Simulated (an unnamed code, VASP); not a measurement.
## Ir in two plane-wave programs

One calculation is typed for both programs; each brings its own data sets. How far apart do they land? Of the first pair: The structure shown is the start of the unnamed-code relaxation below; VASP solves that cell, so the two are compared at the walk's first step.

Calculated with the unnamed code; plane waves, with VASP 6.6.1 beside it; PBEsol.

**1. Starting point**

The cell holds 3 atoms: 3 Ir. Its edges and angles: a = 2.715 Å, b = 2.715 Å, c = 32.668 Å, α = 90.0°, β = 90.0°, γ = 120.0°. Vacuum lies along c. The height across the vacuum is the one that the program set for its solve, not the one typed.

**2. The unnamed code: relaxation, PBEsol**

The unnamed code runs on its PAW soft_1 files.

The two programs are compared at the cell with which this relaxation starts, whose forces are those of its first step.

input.yaml

```yaml
crystal:
  lattice:
    - [2.71529, 0.0, 0.0]
    - [-1.35765, 2.35151, 0.0]
    - [0.0, 0.0, 17.43405]
  atoms:
    - { symbol: Ir, position: [0.0, 0.0, 0.372834] }
    - { symbol: Ir, position: [0.333333, 0.666667, 0.5] }
    - { symbol: Ir, position: [0.666667, 0.333333, 0.627166] }
  periodic: [true, true, false]
kpoints:
  mp_grid: { grid: [9, 9, 1] }
hamiltonian:
  xc: pbesol
  pseudopotentials: { kind: paw, paw: { folder: soft_1 }, xc_functional: pbe }
scf:
  occupations: { method: gaussian, width: 0.1 }
output:
  forces: true
  stress: true
  eigenvalues: true
relax:
  adjacent_minimum: "off"
  f_tol: 0.05
  max_steps: 80
  cell: { stress_2d_tol: 0.02 }
```

The run is started by

```bash
$ dft run input.yaml --threads 4 --pin off --max-ram 16384MiB --backend cpu --events-out ev --progress --plain --runs-dir out
```

Numbers of over 12 decimals in the logs are rounded to 6 here.

Log:

```text
Warning: crystal.periodic: the lattice vector that does not repeat stood 0.000° off the slab's normal, 17.434 Å along it as the deck builds it. The run solves the slab on a vector along the normal, 32.668 Å long, with every atom where it was (on the deck's vector they left 13.00 Å outside them, and the widest stretch free of ions among them is 2.22 Å). A fractional position that the run reports is one of the run's ce [...]
Warning: the atoms were moved onto the symmetric positions of the space group found under crystal.symmetry.tolerance 1.0e-5 (fractional; no operation is sought that the atoms, as they stand in a round, miss by more than twice it, and no atom is moved by as much as it), and the run uses the moved positions. Before a round's move an operation carried an atom to 3.14e-6 Å from where it should land, the largest such dist [...]
[...]
SCF 3 converged in 15 iterations: F = -35399.212382 eV  dr2 = 1.29e-14
relax step   3: F+E_penalty+E_count = -35399.21238175 eV  Δ(F+E_penalty+E_count) = -1.303e-1 eV  max|allowed force component| = 1.681e-1 eV/Å  Δτ_max = 0.0315 Å  P = -2.691 N/m  Ω = 202.263 Å³  energy of the carried Pulay correction = +5.814e-4 eV  fix = [c, alpha, beta]  reactions: c -0.000 N/m  (15 SCF iters, accepted)
[...]
relax step   4: F+E_penalty+E_count = -35399.21742973 eV  Δ(F+E_penalty+E_count) = -5.048e-3 eV  max|allowed force component| = 4.551e-3 eV/Å  Δτ_max = 0.0074 Å  P = -0.060 N/m  Ω = 200.889 Å³  energy of the carried Pulay correction = +7.101e-4 eV  fix = [c, alpha, beta]  reactions: c -0.000 N/m  (5 SCF iters, dr2 threshold 3.00e-7 eV, accepted)
[...]
relax step   5: F+E_penalty+E_count = -35399.21743509 eV  Δ(F+E_penalty+E_count) = -5.360e-6 eV  max|allowed force component| = 1.857e-4 eV/Å  Δτ_max = 0.0002 Å  P = +0.000 N/m  Ω = 200.860 Å³  energy of the carried Pulay correction = +7.128e-4 eV  fix = [c, alpha, beta]  reactions: c +0.000 N/m  (4 SCF iters, dr2 threshold 4.26e-9 eV, accepted)
[...]
relax step   6: F+E_penalty+E_count = -35399.21662793 eV  Δ(F+E_penalty+E_count) = +8.072e-4 eV  max|allowed force component| = 8.999e-6 eV/Å  Δτ_max = 0.0000 Å  P = +0.013 N/m  Ω = 200.860 Å³  fix = [c, alpha, beta]  reactions: c +0.000 N/m  stress off target by 1.33e-2 N/m on what of the cell is left free  SCF on the basis re-selected at this cell (its energy is not comparable with the rows above)  (7 SCF iters)
basis re-selected at this cell: Δ(F+E_penalty+E_count) = +8.072e-4 eV, ΔP = +0.013 N/m vs the last step (what re-selecting the basis moved, of the pressure what is left beyond the Pulay correction that the steps carried, after the strain that the cell walked since its last selection, with what the two solves' SCF thresholds leave and, on support functions, any second-order correction that the steps lacked; it is no measure of the basis error at this ecutwfc). The dense FFT grid was sized anew with the basis: this SCF ran on 18×18×225 points, the steps before it on 20×20×225, so part of this shift can come from that change (see relax.cell in the input reference). [rest of the remark cut]
SCF converged after 7 iterations
Free energy (F): -35399.216628 eV
Harris-Foulkes:  -35399.216628 eV  (|F-HF|=6.55e-11)
Internal energy: -35399.195383 eV  (E = F + TS)
E sigma→0 (E₀):  -35399.206006 eV
Entropy (-TS):   -0.021244 eV (-7.081 meV/atom)
Fermi energy:    -5.444876 eV
--- Per-component energies (eV) ---
  E_band       = -1832.957867
  E_kinetic    = 1620.055440
  E_local      = -235329.231904  (includes V_loc(G=0)·N_el)
  E_nonlocal   = 580.656883
  E_hartree    = 116456.022434
  E_xc         = -685.614012
  E_vxc        = -767.105501  (∫ρ·V_xc dr)
  E_paw        = -27390.404117  (= ΣΔE_a)
  E_vpaw       = -849.378649  (= ΣTr[D̂ρ^β])
  E_aug_tail   = 0.001024  (compensation charges beyond the density's cutoff)
  E_ewald      = 109348.522824
  E_core_change = 0.796044  (= ΣΔE_core)
  E_smearing   = -0.021244  (= −TS)
  E_closure    = -0.000000  (closes the sum)
  Σ components = -35399.216628   (vs F -35399.216628, Δ=0.00e0)
--- Forces (eV/Å), atoms counted from 1 ---
  atom   1  Ir     0.00000000     0.00000000    -0.00000900
  atom   2  Ir     0.00000000     0.00000000     0.00000000
  atom   3  Ir    -0.00000000    -0.00000000     0.00000900
  max |Σ_I F_I| component: 9.25e-18 eV/Å
--- 2D stress c σ (N/m, compression-positive) ---
        0.013305      -0.000000       0.000000
       -0.000000       0.013305       0.000000
        0.000000       0.000000       0.000000
  P = ½ c Tr σ = 0.0133 N/m
--- Band table (eV; the first three rows and the last of 12) ---
  k-point 0: bands = ["-98.6213", "-98.0499", "-98.0483", "-55.6030", "-55.0511", "-55.0511", "-54.7814", "-54.6352", "-54.5041", "-54.5041", "-54.4998", "-54.4998", "-16.1556", "-14.0849", "-13.7702", "-9.6693", "-9.5091", "-9.5091", "-9.3215", "-8.9586", "-8.9586", "-8.6173", "-8.6173", "-6.8287", "-6.5979", "-6.5979", "-5.7454", "-5.7454", "-5.4103", "-4.6944", "-4.6944"]
  k-point 1: bands = ["-98.6145", "-98.0433", "-98.0418", "-55.5825", "-55.1509", "-55.0730", "-54.7585", "-54.6452", "-54.5883", "-54.5788", "-54.5251", "-54.5199", "-15.6569", "-13.5825", "-13.2786", "-10.1006", "-9.7646", "-9.6279", "-9.1054", "-8.9015", "-8.7606", "-8.6702", "-8.1918", "-7.6118", "-6.9057", "-6.7865", "-6.4718", "-5.7386", "-4.8128", "-4.6711", "-2.9577"]
  k-point 2: bands = ["-98.5972", "-98.0265", "-98.0255", "-55.5339", "-55.3831", "-55.1281", "-54.8110", "-54.7982", "-54.7154", "-54.6326", "-54.5778", "-54.5705", "-14.4351", "-12.6534", "-12.2496", "-10.9240", "-10.4946", "-9.5670", "-9.2789", "-8.7639", "-8.4082", "-8.3048", "-7.9263", "-7.5664", "-7.0030", "-6.6119", "-6.1732", "-5.8005", "-4.6262", "-3.5668", "-0.9375"]
  k-point 11: bands = ["-98.5556", "-97.9860", "-97.9860", "-55.5920", "-55.5920", "-55.4375", "-55.0178", "-55.0067", "-55.0067", "-54.9273", "-54.6455", "-54.6455", "-11.6730", "-11.6730", "-11.6248", "-10.7905", "-10.7905", "-9.4446", "-8.7802", "-8.7802", "-8.7592", "-8.7249", "-7.0678", "-7.0678", "-5.3783", "-5.3783", "-4.9594", "0.5846", "0.7524", "0.7524", "2.8700"]
--- Relaxed structure (5 steps of the walk, 4 accepted, 1 SCFs on fresh bases) ---
  F+E_penalty+E_count = -35399.21662793 eV   max|allowed force component| = 8.999e-6 eV/Å   (the final SCF, on the basis selected at the relaxed cell)
  cell:  # Å, volume = 200.8601 Å³
    - [2.664525, 2.8327807778746588e-6, 0]
    - [-1.332265, 2.307545, 0]
    - [0, 0, 32.6680736092]
  atoms:
    - { symbol: Ir, position: [1.0661089279916182e-18, 1.0661095823786031e-18, 0.200168] }
    - { symbol: Ir, position: [0.333333, 0.666667, 0.266836] }
    - { symbol: Ir, position: [0.666667, 0.333333, 0.333504] }
```

Wall time 9.7 s (4 threads of Arm Neoverse V2, shared host); peak memory 0.51 GiB.

**3. VASP: single point, PBEsol, start cell, pair 1**

The same cell, functional, mesh and smearing now go to VASP, with its own data sets.

Lines of VASP's logs that name or quote its potential files are left out.

INCAR

```
SYSTEM = Ir
PREC = Accurate
ENCUT = 400
EDIFF = 1E-06
NELM = 120
ISMEAR = 0
SIGMA = 0.1
LREAL = .FALSE.
ALGO = Normal
GGA = PS
NBANDS = 19
LASPH = .TRUE.
LORBIT = 11
LWAVE = .FALSE.
LCHARG = .FALSE.
ISIF = 2
LDIPOL = .TRUE.
IDIPOL = 3
DIPOL = 0.5 0.5 0.267
LVHAR = .TRUE.
GGA_COMPAT = .FALSE.
NELMDL = -8
KPAR = 2
```

POSCAR

```
Ir
1.0
    2.7152900000      0.0000030000      0.0000000000
   -1.3576470000      2.3515090000      0.0000000000
    0.0000000000      0.0000000000     32.6680740000
Ir
3
Direct
    0.0000000000      0.0000000000      0.1989712341
    0.3333329461      0.6666663832      0.2668362083
    0.6666664730      0.3333331916      0.3347011826
```

KPOINTS

```
Automatic mesh
0
Gamma
9 9 1
0 0 0
```

Potentials, in the order of the species: Ir (PBE family, release 64).

The run is started by

```bash
$ mpirun -np 2 vasp_std
```

Log:

```text
[banner, memory and clock lines left out]
running    2 mpi-ranks, on    1 nodes
 distrk:  each k-point on    1 cores,    2 groups
 distr:  one band on    1 cores,    1 groups

 POSCAR found type information on POSCAR Ir
 POSCAR found :  1 types and       3 ions
|                                                                             |
|               ----> ADVICE to this user running VASP <----                  |
|                                                                             |
|     You enforced a specific xc type in the INCAR file but a different       |
|     [... a line on the potential file left out ...]
|     I HOPE YOU KNOW WHAT YOU ARE DOING!                                     |
|                                                                             |

 LDA part: xc-table for (Slater+PW92), standard interpolation
 POSCAR, INCAR and KPOINTS ok, starting setup
 FFT: planning ... GRIDC
 FFT: planning ... GRID_SOFT
 FFT: planning ... GRID
 WAVECAR not read
 entering main loop
       N       E                     dE             d eps       ncg     rms          rms(c)
DAV:   1     0.202566197912E+03    0.20257E+03   -0.84520E+03   456   0.882E+02
DAV:   2    -0.135424376441E+02   -0.21611E+03   -0.20484E+03   604   0.299E+02
DAV:   3    -0.285392815539E+02   -0.14997E+02   -0.13898E+02   566   0.772E+01
DAV:   4    -0.291146954832E+02   -0.57541E+00   -0.52232E+00   625   0.148E+01
DAV:   5    -0.291389554477E+02   -0.24260E-01   -0.20737E-01   581   0.181E+00
DAV:   6    -0.291399768524E+02   -0.10214E-02   -0.10170E-02   651   0.284E-01
DAV:   7    -0.291400144962E+02   -0.37644E-04   -0.37642E-04   613   0.401E-02
DAV:   8    -0.291400152807E+02   -0.78444E-06   -0.78443E-06   515   0.635E-03    0.229E+01
DAV:   9    -0.275136140557E+02    0.16264E+01   -0.39515E+00   554   0.210E+01    0.987E+00
DAV:  10    -0.286745275300E+02   -0.11609E+01   -0.92809E+00   648   0.311E+01    0.905E+00
DAV:  11    -0.272397799521E+02    0.14347E+01   -0.49589E+00   669   0.248E+01    0.159E+00
DAV:  12    -0.272302759229E+02    0.95040E-02   -0.13209E-01   521   0.327E+00    0.269E-01
DAV:  13    -0.272297914893E+02    0.48443E-03   -0.72598E-03   634   0.698E-01    0.110E-01
DAV:  14    -0.272297228433E+02    0.68646E-04   -0.29170E-04   594   0.136E-01    0.755E-02
[...]
DAV:  18    -0.272296466549E+02   -0.70749E-05   -0.41173E-06   423   0.134E-02    0.452E-03
DAV:  19    -0.272296636722E+02   -0.17017E-04   -0.33578E-06   396   0.130E-02    0.595E-03
DAV:  20    -0.272296715784E+02   -0.79062E-05   -0.86233E-07   346   0.496E-03    0.135E-03
DAV:  21    -0.272296772678E+02   -0.56894E-05   -0.18241E-07   311   0.278E-03    0.102E-03
DAV:  22    -0.272296838632E+02   -0.65954E-05   -0.26963E-07   324   0.186E-03    0.546E-04
DAV:  23    -0.272296866602E+02   -0.27970E-05   -0.82894E-08   311   0.160E-03    0.298E-04
DAV:  24    -0.272296887134E+02   -0.20532E-05   -0.69535E-08   311   0.972E-04    0.173E-04
DAV:  25    -0.272296893186E+02   -0.60527E-06   -0.22424E-08   297   0.688E-04
   1 F= -.27229689E+02 E0= -.27218135E+02  d E =-.231077E-01
```

OUTCAR, selected parts (step 3):

```text
ion  position               nearest neighbor table
   1  0.000  0.000  0.199-   2 2.72   2 2.72   2 2.72
   2  0.333  0.667  0.267-   1 2.72   1 2.72   3 2.72   3 2.72   3 2.72   1 2.72
   3  0.667  0.333  0.335-   2 2.72   2 2.72   2 2.72

  LATTYP: Found a hexagonal cell.
 ALAT       =     2.7152900000
 C/A-ratio  =    12.0311546833

 Subroutine GETGRP returns: Found 12 space group operations
 (whereof  6 operations were pure point group operations)

The static configuration has the point symmetry C_3v.
 The point group associated with its full space group is D_3d.

 Found     12 irreducible k-points:

   k-points           NKPTS =     12   k-points in BZ     NKDIM =     12   number of bands    NBANDS=     19

   dimension x,y,z NGX =    18 NGY =   18 NGZ =  216
   dimension x,y,z NGXF=    36 NGYF=   36 NGZF=  432

   ENCUT  =  400.0 eV  29.40 Ry    5.42 a.u.   4.43  4.43 53.27*2*pi/ulx,y,z

   NELECT =      27.0000    total number of electrons

 k-points in reciprocal lattice and weights: Automatic mesh
   0.00000000  0.00000000  0.00000000       0.012
   0.11111111  0.00000000  0.00000000       0.074
   0.22222222  0.00000000  0.00000000       0.074
   0.33333333 -0.00000000  0.00000000       0.074
   0.44444444  0.00000000  0.00000000       0.074
   0.11111111  0.11111111  0.00000000       0.074
   0.22222222  0.11111111  0.00000000       0.148
   0.33333333  0.11111111  0.00000000       0.148
   0.44444444  0.11111111  0.00000000       0.074
   0.22222222  0.22222222  0.00000000       0.074
   0.33333333  0.22222222  0.00000000       0.148
   0.33333333  0.33333333  0.00000000       0.025

 dipolmoment           0.000000      0.000000      0.000001 electrons x Angstroem

 average (electrostatic) potential at core
       1 -60.6697       2 -61.2129       3 -60.6697

 E-fermi :  -2.2837

 k-point     1 :       0.0000    0.0000    0.0000
  band No.  band energies     occupation
    ...
     12      -3.4815      2.00000
     13      -3.3586      2.00000
     14      -3.3586      2.00000
     15      -2.5713      1.99995
     16      -2.5713      1.99995
     17      -2.0789      0.00378
     18      -1.6238      0.00000
     19      -1.6238      0.00000

 k-point     2 :       0.1111    0.0000    0.0000
  band No.  band energies     occupation
    ...
     12      -4.2443      2.00000
     13      -3.6067      2.00000
     14      -3.5243      2.00000
     15      -3.1905      2.00000
     16      -2.5674      1.99994
     17      -1.6678      0.00000
     18      -1.6030      0.00000
     19       0.1224      0.00000

 k-point     3 :       0.2222    0.0000    0.0000
  band No.  band energies     occupation
    ...
     12      -4.2099      2.00000
     13      -3.7138      2.00000
     14      -3.3600      2.00000
     15      -2.9297      2.00000
     16      -2.6222      2.00000
     17      -1.5623      0.00000
     18      -0.4908      0.00000
     19       2.1019      0.00000

  Total       -4.9872985     -4.9873001     -3.3857104     -0.0000013      0.0000000      0.0000000
  in kB      -38.3079819    -38.3079943    -26.0060094     -0.0000097      0.0000000      0.0000000
  external PRESSURE =     -34.2073285 kB  Pullay stress =       0.0000000 kB

  energy-cutoff  :      400.00
  volume of cell :      208.59
      direct lattice vectors                 reciprocal lattice vectors
     2.715290000  0.000003000  0.000000000     0.368284552  0.212629600  0.000000000
    -1.357647000  2.351509000  0.000000000    -0.000000470  0.425258573  0.000000000
     0.000000000  0.000000000 32.668074000     0.000000000  0.000000000  0.030610926

 POSITION                                       TOTAL-FORCE (eV/Angst)
 -----------------------------------------------------------------------------------
      0.00000      0.00000      6.50001         0.000000      0.000000      0.763338
     -0.00000      1.56767      8.71702        -0.000000      0.000000      0.000000
      1.35764      0.78384     10.93404         0.000000     -0.000000     -0.763338
 -----------------------------------------------------------------------------------
    total drift:                                0.000061      0.000061      0.000099

  FREE ENERGIE OF THE ION-ELECTRON SYSTEM (eV)
  ---------------------------------------------------
  free  energy   TOTEN  =       -27.2296893186 eV

  energy  without entropy=      -27.2065816117  energy(sigma->0) =      -27.21813547

 vacuum level on the upper side and lower side of the slab         3.186         3.186

 total charge
# of ion       s       p       d       tot
------------------------------------------
    1        0.663   0.568   6.902   8.133
    2        0.659   0.716   6.949   8.323
    3        0.663   0.568   6.902   8.133
--------------------------------------------------
tot          1.985   1.852  20.753  24.590

[... 3 further parts left out ...]
```

The run ends at a pressure of -3.42 GPa, with forces up to 0.76 eV/Å.

**4. Comparison**

Known differences besides the potentials themselves: the unnamed code cuts the interaction across the vacuum, VASP repeats the sheet with a dipole correction (LDIPOL); the data sets hold 51 valence electrons in the unnamed code (on its PAW soft_1 files) and 27 in VASP; the unnamed code makes its cores anew for this functional, VASP keeps those of its PBE data sets; the unnamed code takes its cutoff from its data sets, VASP runs at 400 eV. Total energies have different zeros and are not compared.

Forces (eV/Å; atoms numbered as in POSCAR):

```
atom       unnamed x, y, z          VASP x, y, z
 Ir1   0.000, 0.000, 0.810   0.000, 0.000, 0.763
 Ir2   0.000, 0.000, 0.000   0.000, 0.000, 0.000
 Ir3  0.000, 0.000, -0.810  0.000, 0.000, -0.763
```

The forces differ by 22 meV/Å r.m.s., which is 6.1 % of the r.m.s. force of 0.360 eV/Å (both taken over all components). Where the cell holds vacuum, a pressure given here is an average over it and none of the material.

**5. The unnamed code: relaxation, PBEsol**

This run makes the geometry at which the two programs are then compared.

The structure compared here is the end of the unnamed-code relaxation.

This is the run of step 2 again, met here at its other cell.

**6. VASP: single point, PBEsol, relaxed cell, pair 2**

The same cell, functional, mesh and smearing now go to VASP, with its own data sets.

INCAR is that of step 3.

POSCAR

```
Ir
1.0
    2.6645249980      0.0000028328      0.0000000000
   -1.3322649522      2.3075449209      0.0000000000
    0.0000000000      0.0000000000     32.6680736092
Ir
3
Direct
    0.0000000000      0.0000000000      0.2001684493
    0.3333333333      0.6666666667      0.2668362115
    0.6666666667      0.3333333333      0.3335039737
```

KPOINTS is that of step 3.

The run is started by

```bash
$ mpirun -np 2 vasp_std
```

Log:

```text
[banner, memory and clock lines left out]
running    2 mpi-ranks, on    1 nodes
[...]
[... a notice as in an earlier step ...]

 LDA part: xc-table for (Slater+PW92), standard interpolation
 POSCAR, INCAR and KPOINTS ok, starting setup
[...]
entering main loop
       N       E                     dE             d eps       ncg     rms          rms(c)
DAV:   1     0.209227256078E+03    0.20923E+03   -0.85647E+03   456   0.883E+02
DAV:   2    -0.136188093534E+02   -0.22285E+03   -0.21191E+03   601   0.307E+02
DAV:   3    -0.285785752443E+02   -0.14960E+02   -0.13862E+02   551   0.795E+01
DAV:   4    -0.291750925150E+02   -0.59652E+00   -0.57377E+00   612   0.154E+01
[...]
DAV:  23    -0.273485300582E+02   -0.46428E-05   -0.21922E-07   304   0.136E-03    0.439E-04
DAV:  24    -0.273485315698E+02   -0.15116E-05   -0.57237E-08   300   0.111E-03    0.365E-04
DAV:  25    -0.273485319553E+02   -0.38544E-06   -0.14277E-08   294   0.549E-04
   1 F= -.27348532E+02 E0= -.27337918E+02  d E =-.212279E-01
```

OUTCAR, selected parts (step 6):

```text
  Total        0.3518346      0.3518346      0.2857695      0.0000000      0.0000000      0.0000000
  in kB        2.8064372      2.8064372      2.2794636      0.0000000      0.0000000      0.0000000
  external PRESSURE =       2.6307793 kB  Pullay stress =       0.0000000 kB

 POSITION                                       TOTAL-FORCE (eV/Angst)
 -----------------------------------------------------------------------------------
      0.00000      0.00000      6.53912         0.000000      0.000000     -0.066084
     -0.00000      1.53836      8.71702         0.000000     -0.000000     -0.000000
      1.33226      0.76918     10.89493        -0.000000     -0.000000      0.066084
 -----------------------------------------------------------------------------------
    total drift:                               -0.000000     -0.000000      0.000056

  FREE ENERGIE OF THE ION-ELECTRON SYSTEM (eV)
  ---------------------------------------------------
  free  energy   TOTEN  =       -27.3485319553 eV

  energy  without entropy=      -27.3273040260  energy(sigma->0) =      -27.33791799

[... 1 part as in an earlier step ...]

[... 2 further parts left out ...]
[key lines of the parts left out:]
E-fermi :  -2.1269
```

The run ends at a pressure of 0.26 GPa, with forces up to 0.066 eV/Å.

(Continued in part 2 of 2.)

[Lines on the potential files, build, host, timing and source positions are cut from VASP's logs without a mark.]

[Logs are printed without paths, hosts, clocks, repeated set-up lines and the standing remarks that a program may print on its own settings, such as how far it seeks lower states.]

[Hosts, paths, dates, database ids (printed as entryN), source tags and the programs' standing remarks are cut or masked in the printed files.]

[VASP runs that did not converge can be left out without a line of their own.]
